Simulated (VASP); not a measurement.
Computed with PBE GGA, VASP's PBE PAW potentials (set 64) (plane waves; VASP).

VASP input:

**INCAR**
```
ISMEAR = 1
PREC = Normal
LASPH = .TRUE.   ! aspherical one-centre terms
ALGO = Normal   ! blocked Davidson
IDIPOL = 3
ENCUT = 400   ! plane-wave cut-off (eV)
EDIFF = 1E-6
GGA = PE   ! PBE
LCHARG = .FALSE.
SYSTEM = Pd(210) slab
SIGMA = 0.1   ! width (eV)
LWAVE = .FALSE.
DIPOL = 0.5 0.5 0.5
LDIPOL = .TRUE.
LMAXMIX = 4
LREAL = Auto   ! projection in real space or not
NELMIN = 4
NELM = 100   ! most electronic steps
LORBIT = 11   ! lm-projected
LVHAR = .TRUE.
```

**POSCAR**
```
Pd(210) slab
1
    4.8293196743     0.0000000000     0.0000000000
    3.2195464495     3.5995621054     0.0000000000
    0.0000000000     0.0000000000    31.0756055047
Pd
18
Direct
  0.4442362257   0.4442362257   0.2636901631
  0.7498008100   0.7498008100   0.2872274971
  0.0556330814   0.0556330814   0.3142887302
  0.3515777533   0.3515777533   0.3453543219
  0.6503089108   0.6503089108   0.3724535662
  0.9509286714   0.9509286714   0.4008215293
  0.2499291501   0.2499291501   0.4291576955
  0.5497217554   0.5497217554   0.4575184285
  0.8498938777   0.8498938777   0.4858977336
  0.1501061223   0.1501061223   0.5141022664
  0.4502782446   0.4502782446   0.5424815715
  0.7500708499   0.7500708499   0.5708423045
  0.0490713286   0.0490713286   0.5991784707
  0.3496910892   0.3496910892   0.6275464338
  0.6484222467   0.6484222467   0.6546456781
  0.9443669186   0.9443669186   0.6857112698
  0.2501991900   0.2501991900   0.7127725029
  0.5557637743   0.5557637743   0.7363098369
```

File KPOINTS:
```
Automatic mesh
0
Gamma
8 8 1
0 0 0
```

POTCAR, in this order: Pd (PBE.64 set). Program: vasp_std. Read from the step before: WAVECAR.

Output

OUTCAR:
```
 ion  position               nearest neighbor table
   1  0.444  0.444  0.264-   4 2.67   3 2.71   3 2.71   2 2.71   2 2.71   2 2.79
   2  0.750  0.750  0.287-   1 2.71   1 2.71   3 2.74   3 2.74   5 2.79   1 2.79   4 2.82   4 2.82
                             3 2.82
   3  0.056  0.056  0.314-   1 2.71   1 2.71   2 2.74   2 2.74   4 2.78   5 2.80   5 2.80   2 2.82
                             4 2.84   4 2.84   6 2.84
   4  0.352  0.352  0.345-   1 2.67   7 2.75   6 2.76   6 2.76   5 2.77   3 2.78   5 2.78   5 2.78
                             2 2.82   2 2.82   3 2.84   3 2.84
   5  0.650  0.650  0.372-   4 2.77   4 2.78   4 2.78   6 2.78   6 2.78   7 2.79   7 2.79   8 2.79
                             2 2.79   6 2.79   3 2.80   3 2.80
   6  0.951  0.951  0.401-   4 2.76   4 2.76   7 2.78   8 2.78   8 2.78   5 2.78   5 2.78   9 2.79
                             5 2.79   7 2.79   7 2.79   3 2.84
   7  0.250  0.250  0.429-   4 2.75   6 2.78  10 2.78   5 2.79   5 2.79   8 2.79   9 2.79   9 2.79
                             8 2.79   8 2.79   6 2.79   6 2.79
   8  0.550  0.550  0.458-  11 2.78   6 2.78   6 2.78  10 2.79  10 2.79   7 2.79   9 2.79   9 2.79
                             5 2.79   7 2.79   7 2.79   9 2.79
   9  0.850  0.850  0.486-  12 2.78  10 2.79  10 2.79  11 2.79  11 2.79   8 2.79   8 2.79   7 2.79
                             7 2.79  10 2.79   8 2.79   6 2.79
  10  0.150  0.150  0.514-   7 2.78   9 2.79   9 2.79   8 2.79   8 2.79  11 2.79  11 2.79  12 2.79
                            12 2.79   9 2.79  11 2.79  13 2.79
  11  0.450  0.450  0.542-   8 2.78  13 2.78  13 2.78   9 2.79   9 2.79  12 2.79  10 2.79  10 2.79
                            14 2.79  12 2.79  12 2.79  10 2.79
  12  0.750  0.750  0.571-  15 2.75  13 2.78   9 2.78  14 2.79  14 2.79  11 2.79  10 2.79  10 2.79
                            11 2.79  11 2.79  13 2.79  13 2.79
  13  0.049  0.049  0.599-  15 2.76  15 2.76  12 2.78  11 2.78  11 2.78  14 2.78  14 2.78  10 2.79
...
```

File OSZICAR:
```
       N       E                     dE             d eps       ncg     rms          rms(c)
DAV:   1    -0.903433735259E+02   -0.90343E+02   -0.58009E-02  6508   0.114E+00    0.197E+00
DAV:   2    -0.956311211919E+02   -0.52877E+01   -0.98783E+00  6400   0.197E+01    0.191E+01
DAV:   3    -0.904073799726E+02    0.52237E+01   -0.43286E+00  6220   0.161E+01    0.355E+00
DAV:   4    -0.903206305463E+02    0.86749E-01   -0.23551E-01  4988   0.239E+00    0.106E+00
DAV:   5    -0.903156384810E+02    0.49921E-02   -0.23242E-02  4872   0.657E-01    0.343E-01
DAV:   6    -0.903154229946E+02    0.21549E-03   -0.26048E-03  4856   0.320E-01    0.189E-01
DAV:   7    -0.903152116501E+02    0.21134E-03   -0.60436E-04  4868   0.170E-01    0.640E-02
DAV:   8    -0.903152707255E+02   -0.59075E-04   -0.15873E-04  4740   0.764E-02    0.948E-02
DAV:   9    -0.903152630635E+02    0.76620E-05   -0.63665E-05  4760   0.548E-02    0.885E-02
DAV:  10    -0.903152200330E+02    0.43031E-04   -0.65060E-05  4912   0.467E-02    0.274E-02
DAV:  11    -0.903152229683E+02   -0.29353E-05   -0.35407E-05  4916   0.317E-02    0.277E-02
DAV:  12    -0.903152185934E+02    0.43749E-05   -0.18694E-05  4660   0.252E-02    0.104E-02
DAV:  13    -0.903152188286E+02   -0.23518E-06   -0.89219E-07  2672   0.568E-03
   1 F= -.90315219E+02 E0= -.90311386E+02  d E =-.114998E-01
```

### OUTCAR
```
------------------------ aborting loop because EDIFF is reached ----------------------------------------
  FORCE on cell =-STRESS in cart. coord.  units (eV):
  Direction    XX          YY          ZZ          XY          YZ          ZX
  --------------------------------------------------------------------------------------
  Total       -4.9008159     -4.1666109     -1.1258329     -0.4104327     -0.0487267     -0.1089553
  in kB      -14.5352916    -12.3577186     -3.3390991     -1.2172993     -0.1445181     -0.3231497
  external PRESSURE =     -10.0773698 kB  Pullay stress =       0.0000000 kB
  volume of cell :      540.20
      direct lattice vectors                 reciprocal lattice vectors
     4.829319674  0.000000000  0.000000000     0.207068504 -0.185207713  0.000000000
     3.219546450  3.599562105  0.000000000     0.000000000  0.277811570  0.000000000
     0.000000000  0.000000000 31.075605505     0.000000000  0.000000000  0.032179582
 POSITION                                       TOTAL-FORCE (eV/Angst)
 -----------------------------------------------------------------------------------
      3.57560      1.59906      8.19433         0.013165      0.005888     -0.003136
      6.03505      2.69895      8.92577         0.005888      0.002633      0.006368
      0.44778      0.20025      9.76671        -0.002442     -0.001092      0.004722
      2.82980      1.26553     10.73209        -0.011446     -0.005119     -0.003018
      5.23425      2.34083     11.57422        -0.005283     -0.002363      0.013834
      7.65390      3.42293     12.45577         0.005207      0.002329      0.013701
      2.01165      0.89964     13.33634         0.014444      0.006460     -0.000269
      4.42464      1.97876     14.21766         0.001558      0.000697      0.011634
      6.84068      3.05925     15.09957        -0.003201     -0.001432     -0.005148
      1.20818      0.54032     15.97604         0.003201      0.001432      0.005148
      3.62423      1.62080     16.85794        -0.001558     -0.000697     -0.011634
      6.03722      2.69993     17.73927        -0.014444     -0.006460      0.000269
      0.39497      0.17664     18.61983        -0.005207     -0.002329     -0.013701
      2.81462      1.25873     19.50139         0.005283      0.002363     -0.013834
      5.21906      2.33404     20.34351         0.011446      0.005119      0.003018
      7.60108      3.39931     21.30889         0.002442      0.001092     -0.004722
      2.01382      0.90061     22.14984        -0.005888     -0.002633     -0.006368
      4.47327      2.00051     22.88127        -0.013165     -0.005888      0.003136
 -----------------------------------------------------------------------------------
    total drift:                                0.000000      0.000000     -0.000000
  FREE ENERGIE OF THE ION-ELECTRON SYSTEM (eV)
  ---------------------------------------------------
  free  energy   TOTEN  =       -90.3152188286 eV

  energy  without entropy=      -90.3037190635  energy(sigma->0) =      -90.31138557

 total charge

# of ion       s       p       d       tot
------------------------------------------
    1        0.426   0.240   8.566   9.231
    2        0.452   0.342   8.479   9.274
    3        0.468   0.408   8.450   9.327
    4        0.473   0.446   8.454   9.372
    5        0.468   0.437   8.457   9.363
    6        0.469   0.439   8.456   9.364
    7        0.475   0.441   8.454   9.370
    8        0.471   0.440   8.454   9.366
    9        0.470   0.439   8.457   9.367
   10        0.470   0.439   8.457   9.367
   11        0.471   0.440   8.454   9.366
   12        0.475   0.441   8.454   9.370
   13        0.469   0.439   8.456   9.364
   14        0.468   0.437   8.457   9.363
   15        0.473   0.446   8.454   9.372
   16        0.468   0.408   8.450   9.327
   17        0.452   0.342   8.479   9.274
   18        0.426   0.240   8.566   9.231
--------------------------------------------------
tot          8.344   7.267 152.455 168.066
```
(Selected blocks of OUTCAR.)

The cell is a thin slab with vacuum, built from Pd (fcc): (210) face.
